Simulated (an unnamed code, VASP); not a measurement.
## PC3: VASP beside the unnamed code

The input INCAR:

```
SYSTEM = PC3
PREC = Accurate ; ENCUT = 600
EDIFF = 1E-6 ; ISMEAR = 0
SIGMA = 0.1 ; LREAL = .False.
LASPH = .True. ; NELM = 100
ALGO = Normal ; ISIF = 3
LWAVE = .False. ; LCHARG = .False.
GGA = PE ; IBRION = 2
NSW = 90 ; EDIFFG = -0.04
```

KPOINTS

```
regular mesh
0
Gamma
  4 4 4
  0 0 0
```

File POSCAR:

```
PC3
1.0
    4.5576712800      0.0000000000      0.0000000000
    0.0000000000      4.5576712800      0.0000000000
    0.0000000000      0.0000000000      4.5576712800
P C
2 6
Direct
    0.0000000000      0.0000000000      0.0000000000
    0.5000000000      0.5000000000      0.5000000000
    0.2500000000      0.0000000000      0.5000000000
    0.5000000000      0.7500000000      0.0000000000
    0.7500000000      0.0000000000      0.5000000000
    0.5000000000      0.2500000000      0.0000000000
    0.0000000000      0.5000000000      0.7500000000
    0.0000000000      0.5000000000      0.2500000000
```

Input for the unnamed code:

```yaml
crystal:
  lattice:
    - [4.55767128, 0.0, 0.0]
    - [0.0, 4.55767128, 0.0]
    - [0.0, 0.0, 4.55767128]
  atoms:
    - { symbol: P, position: [0.0, 0.0, 0.0] }
    - { symbol: P, position: [0.5, 0.5, 0.5] }
    - { symbol: C, position: [0.25, 0.0, 0.5] }
    - { symbol: C, position: [0.5, 0.75, 0.0] }
    - { symbol: C, position: [0.75, 0.0, 0.5] }
    - { symbol: C, position: [0.5, 0.25, 0.0] }
    - { symbol: C, position: [0.0, 0.5, 0.75] }
    - { symbol: C, position: [0.0, 0.5, 0.25] }
basis:
  ecutwfc: 420
kpoints:
  mp_grid: { grid: [4, 4, 4] }
hamiltonian:
  xc: pbe
scf:
  occupations: { method: gaussian, width: 0.1 }
  lower_state_search: "off"
output:
  forces: true
  stress: true
  eigenvalues: true
relax:
  adjacent_minimum: "off"
  f_tol: 0.04
  max_steps: 70
  cell: { stress_tol: 0.4 }
```

Change from the starting cell: species swapped into the SnMo3 type (Pm-3n, No. 223).

Alike in both runs: task relaxation of cell and atoms; functional PBE; k mesh 4 × 4 × 4; occupations gaussian, width 0.1 eV; no spin polarisation.

|  | VASP | unnamed code |
| --- | --- | --- |
| version | VASP 6.6.1 | unnamed code |
| potentials or method | VASP PAW PBE potentials, release 64 (P, C) | scalar-relativistic, plane waves, PAW |
| plane-wave cutoff (eV) | 600 | 420 |
| valence electrons in the cell | 34 | 34 |

The unnamed code gave:

* gap on the k mesh at the Fermi level, each at its own relaxed structure (eV): none
* relaxed volume (Å³/atom): 8.36
* relaxed cell length with the largest relative difference (Å): 4.060
* energy change over the relaxation (meV/atom): -330

Which values does VASP return?

gap on the k mesh at the Fermi level, each at its own relaxed structure (eV): none; relaxed volume (Å³/atom): 8.31; relaxed cell length with the largest relative difference (Å): 4.051; energy change over the relaxation (meV/atom): -332.

A gap of «none» marks a metal or a gap that the smearing closes.

Caveats: the volume moved by over 15 % (VASP).

Cost of the runs:

- unnamed code: 24 s of wall time on 1 thread of an Intel Xeon at 2.5 GHz (Skylake/Cascade Lake), started by `dft run input.yaml --threads 1 --pin off --max-ram 2560MiB --backend cpu --events-out ev --progress --plain --runs-dir out`.

Each run was timed once on a shared host, so it is rough. The unnamed code's time covers its whole relaxation, of 6 steps. The unnamed code was a development build.
